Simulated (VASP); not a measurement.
```
GaN
1.0
    0.00000     2.13664     2.13664
    2.13664     0.00000     2.13664
    2.13664     2.13664     0.00000
Ga N
1 1
Cartesian
  0.00000   0.00000   0.00000
  2.13664   2.13664   2.13664
```

The numbers are results of PBE GGA, VASP's PBE PAW potentials (set 64) (plane waves; VASP), not measurements. Numerical set-up: 520 eV cut-off, 12×12×12 Γ-centred mesh, tetrahedra with Blöchl corrections, potentials Ga_d N.

What does the run give for the energy per atom (σ→0)?

```
Property                        Value
---------------------  --------------
energy per atom (σ→0)  -5.603 eV/atom
```

The structure was generated: GaN was put into the rock salt type (Fm-3m), which need not be its known phase. It was relaxed first, which changed the volume by +8 %.
